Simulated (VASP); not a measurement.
Method: PBEsol GGA, VASP's PBE PAW potentials (set 64) (plane waves; VASP).

Input for VASP

### POSCAR
```
CdSe
1
    4.3010124472     0.0000000000     0.0000000000
   -2.1505062236     3.7247857049     0.0000000000
    0.0000000000     0.0000000000     7.0143260974
Cd Se
2 2
Direct
  0.6666670000   0.3333330000   0.4813399241
  0.3333330000   0.6666670000   0.9813399241
  0.6666670000   0.3333330000   0.8945200759
  0.3333330000   0.6666670000   0.3945200759
```

### KPOINTS
```
kpoints
0
gamma
 7 7 4
0 0 0
```

### INCAR
```
SYSTEM = CdSe
PREC = Accurate; ENCUT = 400; LREAL = F
LASPH = T
EDIFF = 1E-7; NELM = 100; ALGO = Normal
LMAXMIX = 4
ISMEAR = 0; SIGMA = 0.01
GGA = PS
ISIF = 2
LWAVE = F; LCHARG = F
DIPOL = 0.123 0.137 0.151
LCALCPOL = T
```

POTCAR, in this order: Cd Se (PBE.64 set). Program: vasp_std.

What VASP printed:

File OUTCAR:
```
 ion  position               nearest neighbor table
   1  0.667  0.333  0.481-   4 2.56   4 2.56   4 2.56   3 2.90
   2  0.333  0.667  0.981-   3 2.56   3 2.56   3 2.56   4 2.90
   3  0.667  0.333  0.895-   2 2.56   2 2.56   2 2.56   1 2.90
   4  0.333  0.667  0.395-   1 2.56   1 2.56   1 2.56   2 2.90
  LATTYP: Found a hexagonal cell.
 ALAT       =     4.3010124472
 C/A-ratio  =     1.6308546380
 Subroutine PRICEL returns:
 Original cell was already a primitive cell.
 Subroutine GETGRP returns: Found 12 space group operations
The static configuration has the point symmetry C_3v.
 The point group associated with its full space group is C_6v.
The dynamic configuration has the point symmetry C_3v.
 Subroutine INISYM returns: Found 12 space group operations
 Subroutine IBZKPT returns following result:
 Found     24 irreducible k-points:

 Following reciprocal coordinates:
            Coordinates               Weight
  0.000000  0.000000  0.000000      1.000000
  0.142857  0.000000  0.000000      6.000000
  0.285714  0.000000  0.000000      6.000000
  0.428571  0.000000  0.000000      6.000000
  0.142857  0.142857  0.000000      6.000000
...
```

File OSZICAR:
```
       N       E                     dE             d eps       ncg     rms          rms(c)
DAV:   1     0.211894739740E+03    0.21189E+03   -0.15074E+04  1056   0.120E+03
DAV:   2    -0.183865782554E+01   -0.21373E+03   -0.20907E+03  1194   0.321E+02
DAV:   3    -0.128312750812E+02   -0.10993E+02   -0.10962E+02  1266   0.739E+01
DAV:   4    -0.129188158403E+02   -0.87541E-01   -0.87510E-01  1146   0.635E+00
DAV:   5    -0.129195734408E+02   -0.75760E-03   -0.75755E-03  1284   0.545E-01    0.932E+00
DAV:   6    -0.121640666029E+02    0.75551E+00   -0.18100E+00  1392   0.148E+01    0.721E+00
DAV:   7    -0.121251731706E+02    0.38893E-01   -0.62800E-01  1164   0.458E+00    0.286E+00
DAV:   8    -0.121200022410E+02    0.51709E-02   -0.82493E-02  1140   0.334E+00    0.420E-01
DAV:   9    -0.121193183832E+02    0.68386E-03   -0.11747E-02  1200   0.145E+00    0.144E-01
DAV:  10    -0.121193039686E+02    0.14415E-04   -0.99326E-04  1200   0.391E-01    0.643E-02
DAV:  11    -0.121193833758E+02   -0.79407E-04   -0.23399E-04  1158   0.120E-01    0.220E-02
DAV:  12    -0.121193698686E+02    0.13507E-04   -0.10172E-04  1288   0.113E-01    0.920E-03
DAV:  13    -0.121193723594E+02   -0.24907E-05   -0.11870E-05  1140   0.259E-02    0.595E-03
DAV:  14    -0.121193721037E+02    0.25568E-06   -0.14837E-06  1254   0.873E-03    0.222E-03
DAV:  15    -0.121193723242E+02   -0.22048E-06   -0.20236E-07   942   0.344E-03    0.165E-03
DAV:  16    -0.121193722718E+02    0.52421E-07   -0.50085E-08   832   0.119E-03
   1 F= -.12119372E+02 E0= -.12119372E+02  d E =-.870098E-28
```

**OUTCAR**
```
------------------------ aborting loop because EDIFF is reached ----------------------------------------
  FORCE on cell =-STRESS in cart. coord.  units (eV):
  Direction    XX          YY          ZZ          XY          YZ          ZX
  --------------------------------------------------------------------------------------
  Total        2.0978096      2.0978092     -1.8986457      0.0000000      0.0000000     -0.0000000
  in kB       29.9101580     29.9101526    -27.0705187      0.0000000      0.0000000     -0.0000000
  external PRESSURE =      10.9165973 kB  Pullay stress =       0.0000000 kB
  volume of cell :      112.37
      direct lattice vectors                 reciprocal lattice vectors
     4.301012447  0.000000000  0.000000000     0.232503396  0.134235910  0.000000000
    -2.150506224  3.724785705  0.000000000     0.000000000  0.268471821  0.000000000
     0.000000000  0.000000000  7.014326097     0.000000000  0.000000000  0.142565371
 POSITION                                       TOTAL-FORCE (eV/Angst)
 -----------------------------------------------------------------------------------
      2.15051      1.24159      3.37628         0.000000      0.000000      0.702147
     -0.00000      2.48319      6.88344        -0.000000     -0.000000      0.702147
      2.15051      1.24159      6.27446         0.000000     -0.000000     -0.702147
     -0.00000      2.48319      2.76729        -0.000000     -0.000000     -0.702147
 -----------------------------------------------------------------------------------
    total drift:                               -0.001159      0.000669      0.000432
  FREE ENERGIE OF THE ION-ELECTRON SYSTEM (eV)
  ---------------------------------------------------
  free  energy   TOTEN  =       -12.1193722718 eV

  energy  without entropy=      -12.1193722718  energy(sigma->0) =      -12.11937227

            Ionic dipole moment: p[ion]=(    -8.43859   -18.37064    12.97930 ) |e| Angst

 Total electronic dipole moment: p[elc]=(    -0.00001    -0.00000    -6.73592 ) |e| Angst
```
(Selected blocks of OUTCAR.)

OUTCAR:
```
 val. band max:        0.7793941285   @ k =   0.0000   0.0000   0.0000

 cond. band min:       1.4733769177   @ k =   0.0000   0.0000   0.0000


 Fermi energy:         0.8529848088

 k-point     1 :       0.0000    0.0000    0.0000
  band No.  band energies     occupation
      1     -11.8715      2.00000
      2     -11.5271      2.00000
      3      -7.2304      2.00000
      4      -7.2304      2.00000
      5      -7.2030      2.00000
      6      -7.2030      2.00000
      7      -6.9424      2.00000
      8      -6.7815      2.00000
      9      -6.7815      2.00000
     10      -6.7144      2.00000
     11      -6.7144      2.00000
     12      -6.3931      2.00000
     13      -3.0987      2.00000
     14       0.1524      2.00000
     15       0.1525      2.00000
     16       0.7593      2.00000
     17       0.7593      2.00000
     18       0.7794      2.00000
     19       1.4734      0.00000
     20       2.5150      0.00000
     21       6.5920      0.00000
     22       6.5920      0.00000

 k-point     2 :       0.1429    0.0000    0.0000
  band No.  band energies     occupation
      1     -11.8033      2.00000
      2     -11.4885      2.00000
      3      -7.1928      2.00000
      4      -7.1922      2.00000
      5      -7.1629      2.00000
      6      -7.1629      2.00000
      7      -6.9198      2.00000
      8      -6.7913      2.00000
      9      -6.7861      2.00000
     10      -6.7406      2.00000
     11      -6.7120      2.00000
     12      -6.3680      2.00000
     13      -2.9626      2.00000
     14      -0.8424      2.00000
     15      -0.5122      2.00000
     16      -0.1408      2.00000
     17       0.5438      2.00000
     18       0.7125      2.00000
     19       2.6242      0.00000
     20       3.4365      0.00000
     21       6.0956      0.00000
     22       6.9691      0.00000

 k-point     3 :       0.2857    0.0000    0.0000
  band No.  band energies     occupation
      1     -11.6408      2.00000
...
```

The structure comes from a computed database's CdSe entry (P6_3mc); how it stands against other phases isn't given here. It was relaxed first.
